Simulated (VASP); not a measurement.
# CuI (Marshite): cell size against the level of theory, part 2 of 3

How close do the usual functionals, with and without dispersion, come to the cell of CuI (Marshite)? LASPH is on for some levels and off for others; the table marks which. The start is a cell from a database of measured crystal structures.

VASP 6.6.1, plane waves and PAW; the level of theory is named at each step.

So far. Step 2 (Relaxation with LDA): It ends with forces that vanish by symmetry and a pressure of 0.01 GPa. The volume lies -9.1 % from that of the database's start, which holds the thermal and zero-point expansion of its experiment. LDA is known to overbind. The conventional cell has a = 5.874 Å.

The database entry behind the starting cell differs from later determinations by our own check (about 0.15 % long (mineral sample)), so it need not match the best structure at ambient conditions.

## Step 3: Relaxation with PBE

This step: PBE; plane waves and PAW (Cu, I) (VASP 6.6.1).

PBE, the usual starting point, adds the gradient of the density.

The input, INCAR:

```
SYSTEM = CuI
PREC = Accurate
ENCUT = 520
EDIFF = 1E-06
NELM = 100
ISMEAR = -1
SIGMA = 0.05
LREAL = .FALSE.
ALGO = Normal
GGA = PE
NBANDS = 15
LORBIT = 11
LWAVE = .FALSE.
LCHARG = .FALSE.
KPAR = 2
IBRION = 2
NSW = 60
ISIF = 3
EDIFFG = -0.01
```

The input, POSCAR:

```
CuI
1.0
    0.0000000000      3.0315000000      3.0315000000
    3.0315000000      0.0000000000      3.0315000000
    3.0315000000      3.0315000000      0.0000000000
Cu I
1 1
Direct
    0.2500000000      0.2500000000      0.2500000000
    0.0000000000      0.0000000000      0.0000000000
```

The input, KPOINTS:

```
Automatic mesh
0
Gamma
8 8 8
0 0 0
```

Potentials, in the order of the species: Cu and I (PBE family, release 64).

Command:

```console
mpirun -np 2 vasp_std
```

Numbers of over 12 decimals in the logs are rounded to 6 here.

Log:

```text
[banner, memory and clock lines left out]
running    2 mpi-ranks, on    1 nodes
 distrk:  each k-point on    1 cores,    2 groups
 distr:  one band on    1 cores,    1 groups

 POSCAR found type information on POSCAR CuI
 POSCAR found :  2 types and       2 ions
 LDA part: xc-table for (Slater+PW92), standard interpolation
 POSCAR, INCAR and KPOINTS ok, starting setup
 FFT: planning ... GRIDC
 FFT: planning ... GRID_SOFT
 FFT: planning ... GRID
 WAVECAR not read
 entering main loop
       N       E                     dE             d eps       ncg     rms          rms(c)
DAV:   1     0.951038095200E+02    0.95104E+02   -0.74979E+03   870   0.127E+03
DAV:   2     0.958935757315E-01   -0.95008E+02   -0.86465E+02   905   0.237E+02
DAV:   3    -0.561199594745E+01   -0.57079E+01   -0.56279E+01  1185   0.627E+01
DAV:   4    -0.577030620047E+01   -0.15831E+00   -0.15825E+00   975   0.100E+01
DAV:   5    -0.577914212307E+01   -0.88359E-02   -0.88357E-02  1378   0.267E+00    0.527E+00
DAV:   6    -0.570282629234E+01    0.76316E-01   -0.28102E+00   898   0.465E+01    0.338E+00
DAV:   7    -0.556153453477E+01    0.14129E+00   -0.66896E-01   968   0.278E+01    0.168E+00
DAV:   8    -0.556314407286E+01   -0.16095E-02   -0.36758E-02  1348   0.278E+00    0.459E-01
DAV:   9    -0.556081870307E+01    0.23254E-02   -0.92563E-03  1101   0.291E+00    0.146E-01
DAV:  10    -0.556099815535E+01   -0.17945E-03   -0.60379E-04  1059   0.166E-01    0.409E-02
DAV:  11    -0.556100178307E+01   -0.36277E-05   -0.19043E-04  1178   0.410E-01    0.332E-02
DAV:  12    -0.556100161538E+01    0.16769E-06   -0.13663E-05  1324   0.496E-02    0.245E-02
DAV:  13    -0.556099989945E+01    0.17159E-05   -0.78266E-06  1183   0.892E-02    0.474E-03
DAV:  14    -0.556100067063E+01   -0.77118E-06   -0.25298E-06  1014   0.247E-02
   1 F= -.55610007E+01 E0= -.55610006E+01  d E =-.556100E+01
 curvature:   0.00 expect dE= 0.000E+00 dE for cont linesearch  0.000E+00
 trial: gam= 0.00000 g(F)=  0.109E-44 g(S)=  0.770E-03 ort = 0.000E+00 (trialstep = 0.100E+01)
 search vector abs. value=  0.770E-03
 bond charge predicted
       N       E                     dE             d eps       ncg     rms          rms(c)
DAV:   1    -0.557677986384E+01   -0.15780E-01   -0.23306E-01   870   0.111E+01    0.954E-01
DAV:   2    -0.556727720037E+01    0.95027E-02   -0.12599E-01   870   0.110E+01    0.382E-01
DAV:   3    -0.556209222390E+01    0.51850E-02   -0.24546E-02   870   0.500E+00    0.174E-01
DAV:   4    -0.556158028974E+01    0.51193E-03   -0.16725E-03  1202   0.461E-01    0.595E-02
DAV:   5    -0.556155993519E+01    0.20355E-04   -0.37669E-05  1271   0.102E-01    0.496E-02
DAV:   6    -0.556154212136E+01    0.17814E-04   -0.15515E-05  1362   0.842E-02    0.663E-03
DAV:   7    -0.556154237959E+01   -0.25823E-06   -0.31069E-06  1089   0.275E-02
   2 F= -.55615424E+01 E0= -.55615423E+01  d E =-.541709E-03
 trial-energy change:   -0.000542  1 .order   -0.000472   -0.000770   -0.000173
 step:   1.1599(harm=  1.2904)  dis= 0.00000  next Energy=    -5.561557 (dE=-0.556E-03)
 bond charge predicted
       N       E                     dE             d eps       ncg     rms          rms(c)
DAV:   1    -0.556195164464E+01   -0.40952E-03   -0.59639E-03   884   0.177E+00    0.155E-01
DAV:   2    -0.556171524866E+01    0.23640E-03   -0.33861E-03   884   0.177E+00    0.642E-02
DAV:   3    -0.556157105326E+01    0.14420E-03   -0.66509E-04   884   0.835E-01    0.270E-02
DAV:   4    -0.556155850818E+01    0.12545E-04   -0.42034E-05  1052   0.588E-02    0.918E-03
DAV:   5    -0.556155770663E+01    0.80155E-06   -0.10666E-06   712   0.256E-02
   3 F= -.55615577E+01 E0= -.55615576E+01  d E =-.557036E-03
 curvature:  -0.51 expect dE=-0.367E-06 dE for cont linesearch -0.367E-06
 trial: gam=-0.02948 g(F)=  0.183E-44 g(S)=  0.712E-06 ort = 0.234E-04 (trialstep = 0.103E+01)
 search vector abs. value=  0.758E-09
 reached required accuracy - stopping structural energy minimisation
```

The job ended after 12 s (2 MPI ranks of Intel Xeon Platinum 8488C (Sapphire Rapids), shared host; peak memory 0.38 GiB).

OUTCAR, selected parts (step 3):

```text
The static configuration has the point symmetry T_d .

 Found     29 irreducible k-points:

   NELECT =      18.0000    total number of electrons

 E-fermi :   4.9392

 k-point     1 :       0.0000    0.0000    0.0000
  band No.  band energies     occupation
    ...
      5       2.5199      2.00000
      6       2.5199      2.00000
      7       4.3379      1.99999
      8       4.3379      1.99999
      9       4.3379      1.99999
     10       5.4583      0.00006
     11       9.2182      0.00000
     12       9.2182      0.00000
     13       9.2182      0.00000
     14      12.5040      0.00000
    ...

 k-point     2 :       0.1250    0.0000    0.0000
  band No.  band energies     occupation
    ...
      5       2.5140      2.00000
      6       2.5140      2.00000
      7       3.7286      2.00000
      8       4.2248      2.00000
      9       4.2248      2.00000
     10       6.1475      0.00000
     11       9.1232      0.00000
     12       9.4323      0.00000
     13       9.4323      0.00000
     14      13.2519      0.00000
    ...

  Total        0.0031365      0.0031365      0.0031365      0.0000000      0.0000000      0.0000000
  in kB        0.0894114      0.0894114      0.0894114      0.0000000      0.0000000      0.0000000
  external PRESSURE =       0.0894114 kB  Pullay stress =       0.0000000 kB

  energy-cutoff  :      520.00
  volume of cell :       56.20
      direct lattice vectors                 reciprocal lattice vectors
     0.000000000  3.040250246  3.040250246    -0.164460146  0.164460146  0.164460146
     3.040250246  0.000000000  3.040250246     0.164460146 -0.164460146  0.164460146
     3.040250246  3.040250246  0.000000000     0.164460146  0.164460146 -0.164460146

 POSITION                                       TOTAL-FORCE (eV/Angst)
 -----------------------------------------------------------------------------------
      1.52013      1.52013      1.52013        -0.000000     -0.000000     -0.000000
      0.00000      0.00000      0.00000         0.000000      0.000000      0.000000
 -----------------------------------------------------------------------------------
    total drift:                                0.000001      0.000001      0.000001

  FREE ENERGIE OF THE ION-ELECTRON SYSTEM (eV)
  ---------------------------------------------------
  free  energy   TOTEN  =        -5.5615577066 eV

  energy  without entropy=       -5.5615575524  energy(sigma->0) =       -5.56155763

 total charge
# of ion       s       p       d       tot
------------------------------------------
    1        0.324   0.256   9.335   9.914
    2        1.493   2.759   0.052   4.304
--------------------------------------------------
tot          1.817   3.014   9.387  14.218

[... 8 parts as in an earlier step ...]

[... 5 further parts left out ...]
```

CONTCAR:

```
CuI
   1.00000000000000
     0.0000000000000000    3.0402502464456509    3.0402502464456509
     3.0402502464456509    0.0000000000000000    3.0402502464456509
     3.0402502464456509    3.0402502464456509    0.0000000000000000
  Cu              I
     1     1
Direct
     0.2500000000000000    0.2500000000000000    0.2500000000000000
     0.0000000000000000    0.0000000000000000    0.0000000000000000
```

The steps of the relaxation:

```csv
step,energy less that of the first step (eV),largest force (eV/Å),pressure (GPa),volume (Å³)
1,0.0000,0.0000,0.30,55.72
2,-0.0005,0.0000,0.07,56.14
3,-0.0006,0.0000,0.01,56.20
```

```csv
"conventional cell, symmetrised",before,after,change
a (Å),6.063,6.081,+0.3 %
b (Å),6.063,6.081,+0.3 %
c (Å),6.063,6.081,+0.3 %
volume (Å³/atom),27.86,28.10,+0.9 %
```

The relaxed structure:

```
Cu I
1.0
     0.00000    3.04025    3.04025
     3.04025    0.00000    3.04025
     3.04025    3.04025    0.00000
Cu I
1 1
Direct
  0.25000 0.25000 0.25000
  0.00000 0.00000 0.00000
```

Numbers from this step:

```yaml
free_energy_toten: -5.562 eV
fermi_energy: 4.939 eV
pressure: 0.008941 GPa
scf_cycles_over_all_ionic_steps: 26
gap_on_the_k_mesh: 1.120 eV
least_direct_gap_on_the_k_mesh: 1.120 eV
```

It ends at 28.10 Å³/atom, +0.9 % from the start, with 0.01 GPa left. The conventional cell has a = 6.081 Å.

## Step 4: Relaxation with r2SCAN

This step: r2SCAN; plane waves and PAW (Cu, I) (VASP 6.6.1).

r2SCAN adds the kinetic-energy density, costs more than a GGA and is run with LASPH.

INCAR: that of step 3 with these lines changed.

```diff
@@ -9,3 +9,4 @@
 ALGO = Normal
-GGA = PE
+METAGGA = R2SCAN
+LASPH = .TRUE.
 NBANDS = 15
```

POSCAR is that of step 3.

KPOINTS is that of step 3.

Command:

```console
mpirun -np 2 vasp_std
```

Log:

```text
[banner, memory and clock lines left out]
running    2 mpi-ranks, on    1 nodes
[...]
[... a notice as in an earlier step ...]

 LDA part: xc-table for (None), standard interpolation
 POSCAR, INCAR and KPOINTS ok, starting setup
[...]
entering main loop
       N       E                     dE             d eps       ncg     rms          rms(c)
DAV:   1     0.641964268883E+02    0.64196E+02   -0.76881E+03   870   0.130E+03
DAV:   2    -0.331456092679E+02   -0.97342E+02   -0.88510E+02   905   0.243E+02
DAV:   3    -0.389351613294E+02   -0.57896E+01   -0.57084E+01  1178   0.645E+01
DAV:   4    -0.390836565761E+02   -0.14850E+00   -0.14844E+00   961   0.989E+00
[...]
DAV:  13    -0.357926647209E+02    0.12990E-04   -0.73743E-05  1112   0.240E-01    0.647E-03
DAV:  14    -0.357926665367E+02   -0.18158E-05   -0.10014E-05  1396   0.439E-02    0.547E-03
DAV:  15    -0.357926672432E+02   -0.70648E-06   -0.63844E-07   547   0.251E-02
   1 F= -.35792667E+02 E0= -.35792667E+02  d E =-.357927E+02
[...]
DAV:   8    -0.357955463182E+02    0.10088E-04   -0.18539E-05  1340   0.122E-01    0.580E-03
DAV:   9    -0.357955458720E+02    0.44619E-06   -0.34484E-06   926   0.119E-02
   2 F= -.35795546E+02 E0= -.35795546E+02  d E =-.287863E-02
 trial-energy change:   -0.002879  1 .order   -0.003392   -0.008595    0.001810
 step:   0.7743(harm=  0.8260)  dis= 0.00000  next Energy=   -35.795756 (dE=-0.309E-02)
[...]
N       E                     dE             d eps       ncg     rms          rms(c)
DAV:   1    -0.358040347464E+02   -0.84884E-02   -0.13338E-01   870   0.857E+00    0.716E-01
DAV:   2    -0.357984658200E+02    0.55689E-02   -0.64973E-02   870   0.808E+00    0.255E-01
DAV:   3    -0.357960412727E+02    0.24245E-02   -0.11635E-02   870   0.350E+00    0.131E-01
DAV:   4    -0.357957387296E+02    0.30254E-03   -0.93795E-04  1254   0.398E-01    0.379E-02
DAV:   5    -0.357957258911E+02    0.12839E-04   -0.43692E-05  1129   0.717E-02    0.241E-02
DAV:   6    -0.357957075049E+02    0.18386E-04   -0.93920E-06  1396   0.614E-02    0.305E-03
DAV:   7    -0.357957077749E+02   -0.26991E-06   -0.52247E-07   526   0.113E-02
   3 F= -.35795708E+02 E0= -.35795708E+02  d E =-.304053E-02
[...]
reached required accuracy - stopping structural energy minimisation
```

Run time: 60 s. Hardware: 2 MPI ranks; peak memory 0.41 GiB; 2 min of CPU time.

OUTCAR, selected parts (step 4):

```text
  Total       -0.0071567     -0.0071567     -0.0071567      0.0000000      0.0000000     -0.0000000
  in kB       -0.2098138     -0.2098138     -0.2098138      0.0000000      0.0000000     -0.0000000
  external PRESSURE =      -0.2098138 kB  Pullay stress =       0.0000000 kB

 POSITION                                       TOTAL-FORCE (eV/Angst)
 -----------------------------------------------------------------------------------
      1.50599      1.50599      1.50599        -0.000000      0.000000      0.000000
      0.00000      0.00000      0.00000         0.000000     -0.000000     -0.000000
 -----------------------------------------------------------------------------------
    total drift:                               -0.000010     -0.000010     -0.000010

  FREE ENERGIE OF THE ION-ELECTRON SYSTEM (eV)
  ---------------------------------------------------
  free  energy   TOTEN  =       -35.7957077749 eV

  energy  without entropy=      -35.7957077740  energy(sigma->0) =      -35.79570777

[... 2 parts as in an earlier step ...]

[... 2 further parts left out ...]
[key lines of the parts left out:]
E-fermi :   5.3502
```

The PAW data sets were made with PBE, which is usual practice but a small mismatch for other functionals.

The steps of the relaxation:

```csv
step,energy less that of the first step (eV),largest force (eV/Å),pressure (GPa),volume (Å³)
1,0.0000,0.0000,-0.99,55.72
2,-0.0029,0.0000,0.21,54.34
3,-0.0030,0.0000,-0.02,54.65
```

```csv
"conventional cell, symmetrised",before,after,change
a (Å),6.063,6.024,-0.6 %
b (Å),6.063,6.024,-0.6 %
c (Å),6.063,6.024,-0.6 %
volume (Å³/atom),27.86,27.32,-1.9 %
```

Final coordinates:

```
Cu I
1.0
     0.00000    3.01199    3.01199
     3.01199    0.00000    3.01199
     3.01199    3.01199    0.00000
Cu I
1 1
Direct
  0.25000 0.25000 0.25000
  0.00000 0.00000 0.00000
```

It ends at 27.32 Å³/atom, -1.9 % from the start, with -0.02 GPa left. The conventional cell has a = 6.024 Å.

## Step 5: Relaxation with PBE + D3(BJ)

This step: PBE with D3(BJ); plane waves and PAW (Cu, I) (VASP 6.6.1).

A dispersion term adds the long-range attraction that semilocal functionals lack. D3 with Becke-Johnson damping keeps a finite attraction at short range.

INCAR: that of step 4 with these lines changed.

```diff
@@ -9,4 +9,4 @@
 ALGO = Normal
-METAGGA = R2SCAN
-LASPH = .TRUE.
+GGA = PE
+IVDW = 12
 NBANDS = 15
```

POSCAR is that of step 4.

KPOINTS is that of step 4.

Command:

```console
mpirun -np 2 vasp_std
```

Log:

```text
[... set-up lines as in an earlier step ...]
 entering main loop
       N       E                     dE             d eps       ncg     rms          rms(c)
[... 14 cycles as in an earlier step ...]
   1 F= -.62452491E+01 E0= -.62452490E+01  d E =-.624525E+01
[...]
2 F= -.62600535E+01 E0= -.62600535E+01  d E =-.148044E-01
[...]
3 F= -.62582999E+01 E0= -.62582998E+01  d E =-.130508E-01
[...]
4 F= -.62596711E+01 E0= -.62596711E+01  d E =-.144220E-01
[...]
5 F= -.62598956E+01 E0= -.62598956E+01  d E =-.146465E-01
[...]
6 F= -.62601945E+01 E0= -.62601944E+01  d E =-.298862E-03
 trial-energy change:   -0.000299  1 .order   -0.000313   -0.000713    0.000087
 step:   0.8863(harm=  0.8976)  dis= 0.00000  next Energy=    -6.260200 (dE=-0.304E-03)
 reached required accuracy - stopping structural energy minimisation
```

Elapsed: 46 s, on 2 MPI ranks; peak memory 0.41 GiB.

OUTCAR, selected parts (step 5):

```text
 Edisp (eV)   -0.72483

 Edisp (eV)   -0.71900

  Total      -0.01210    -0.01210    -0.01210     0.00000    -0.00000     0.00000
  in kB      -0.36361    -0.36361    -0.36361     0.00000    -0.00000     0.00000
  external pressure =       -0.36 kB  Pullay stress =        0.00 kB

 POSITION                                       TOTAL-FORCE (eV/Angst)
 -----------------------------------------------------------------------------------
      1.49376      1.49376      1.49376        -0.000000     -0.000000     -0.000000
      2.98753      2.98753      0.00000         0.000000      0.000000      0.000000
 -----------------------------------------------------------------------------------
    total drift:                                0.000001      0.000001      0.000001

  FREE ENERGIE OF THE ION-ELECTRON SYSTEM (eV)
  ---------------------------------------------------
  free  energy   TOTEN  =        -6.2601944680 eV

  energy  without entropy=       -6.2601944297  energy(sigma->0) =       -6.26019445

[... 2 parts as in an earlier step ...]

[... 2 further parts left out ...]
[key lines of the parts left out:]
E-fermi :   5.5849
```

Relaxation path:

```csv
step,energy less that of the first step (eV),largest force (eV/Å),pressure (GPa),volume (Å³)
1,0.0000,0.0000,-1.94,55.72
2,-0.0148,0.0000,-0.37,53.04
3,-0.0131,0.0000,0.72,52.46
4,-0.0144,0.0000,0.40,52.84
5,-0.0146,0.0000,0.30,52.95
6,-0.0149,0.0000,-0.04,53.33
```

```csv
"conventional cell, symmetrised",before,after,change
a (Å),6.063,5.975,-1.5 %
b (Å),6.063,5.975,-1.5 %
c (Å),6.063,5.975,-1.5 %
volume (Å³/atom),27.86,26.66,-4.3 %
```

Final coordinates:

```
Cu I
1.0
     0.00000    2.98753    2.98753
     2.98753    0.00000    2.98753
     2.98753    2.98753    0.00000
Cu I
1 1
Direct
  0.25000 0.25000 0.25000
  0.00000 0.00000 0.00000
```

It ends at 26.66 Å³/atom, -4.3 % from the start, with -0.04 GPa left. The conventional cell has a = 5.975 Å. Against plain PBE, the dispersion term moves a by -1.7 %.

## Step 6: Relaxation with r2SCAN + rVV10

This step: r2SCAN with rVV10; plane waves and PAW (Cu, I) (VASP 6.6.1).

LUSE_VDW switches on a nonlocal correlation term for dispersion.

INCAR: that of step 5 with these lines changed.

```diff
@@ -9,4 +9,8 @@
 ALGO = Normal
-GGA = PE
-IVDW = 12
+METAGGA = R2SCAN
+LUSE_VDW = .TRUE.
+IVDW_NL = 2
+BPARAM = 11.95
+CPARAM = 0.0093
+LASPH = .TRUE.
 NBANDS = 15
```

POSCAR is that of step 5.

KPOINTS is that of step 5.

Command:

```console
mpirun -np 2 vasp_std
```

Log:

```text
[banner, memory and clock lines left out]
running    2 mpi-ranks, on    1 nodes
[...]
|                                                                             |
|               ----> ADVICE to this user running VASP <----                  |
|                                                                             |
|     You have switched on vdW-DFT.                                           |
|     This routine was written and supplied by Jiri Klimes. We recommend      |
|     that you carefully read and cite the following publications:            |
|       J. Klimes, D.R. Bowler, A. Michelides                                 |
|          J. Phys.: Cond Matt. 22 022201 (2010)                              |
|       J. Klimes, D.R. Bowler, A. Michelides                                 |
|          Phys. Rev. B. 83, 195131 (2011)                                    |
|     and references therein.                                                 |
|                                                                             |

[...]
DAV:   3    -0.352408090308E+02    0.29315E-02   -0.13934E-02   884   0.386E+00    0.142E-01
Total rVV10 correction in eV:      0.5521300    21.4207758
Total rVV10 correction in eV:      0.5521300    21.4207758
DAV:   4    -0.352404556895E+02    0.35334E-03   -0.11058E-03  1238   0.442E-01    0.406E-02
Total rVV10 correction in eV:      0.5520259    21.4207758
Total rVV10 correction in eV:      0.5520259    21.4207758
DAV:   5    -0.352404412227E+02    0.14467E-04   -0.50719E-05  1143   0.751E-02    0.262E-02
Total rVV10 correction in eV:      0.5520624    21.4207758
Total rVV10 correction in eV:      0.5520624    21.4207758
DAV:   6    -0.352404205194E+02    0.20703E-04   -0.10691E-05  1396   0.697E-02    0.323E-03
Total rVV10 correction in eV:      0.5520698    21.4207758
Total rVV10 correction in eV:      0.5520698    21.4207758
DAV:   7    -0.352404208316E+02   -0.31220E-06   -0.65634E-07   519   0.129E-02
Total rVV10 correction in eV:      0.5520831    21.4207758
Total rVV10 correction in eV:      0.5520831    21.4207758
Total rVV10 correction in eV:      0.5520805    21.4207758
Total rVV10 correction in eV:      0.5520805    21.4207758
   3 F= -.35240421E+02 E0= -.35240421E+02  d E =-.108898E-01
[...]
reached required accuracy - stopping structural energy minimisation
```

Elapsed: 2.5 min, on 2 MPI ranks; peak memory 0.65 GiB; 4.9 min of CPU time.

Parts of OUTCAR (step 6):

```text
  Total       -0.0017337     -0.0017337     -0.0017337      0.0000000     -0.0000000      0.0000000
  in kB       -0.0517429     -0.0517429     -0.0517429      0.0000000     -0.0000000      0.0000000
  external PRESSURE =      -0.0517429 kB  Pullay stress =       0.0000000 kB

 POSITION                                       TOTAL-FORCE (eV/Angst)
 -----------------------------------------------------------------------------------
      1.49706      1.49706      1.49706        -0.000000     -0.000000     -0.000000
      0.00000      0.00000      0.00000         0.000000      0.000000      0.000000
 -----------------------------------------------------------------------------------
    total drift:                               -0.000012     -0.000012     -0.000012

  FREE ENERGIE OF THE ION-ELECTRON SYSTEM (eV)
  ---------------------------------------------------
  free  energy   TOTEN  =       -35.2404208316 eV

  energy  without entropy=      -35.2404208308  energy(sigma->0) =      -35.24042083

[... 2 parts as in an earlier step ...]

[... 2 further parts left out ...]
[key lines of the parts left out:]
E-fermi :   5.5360
```

It ends at 26.84 Å³/atom, -3.7 % from the start, with -0.01 GPa left. The conventional cell has a = 5.988 Å. Against plain r2SCAN, the dispersion term moves a by -0.6 %.

(Continued in part 3 of 3.)

[Lines on the potential files, build, host, timing and source positions are cut from VASP's logs without a mark.]

[Logs are printed without paths, hosts, clocks, repeated set-up lines and the standing remarks that a program may print on its own settings, such as how far it seeks lower states.]

[Hosts, paths, dates, database ids (printed as entryN), source tags and the programs' standing remarks are cut or masked in the printed files.]

[A measured line is paired with the nearest computed mode of its activity, which favours agreement.]

[In band tables of VASP the shares of atoms and orbitals are scaled to a sum of 1 inside the atoms' spheres.]
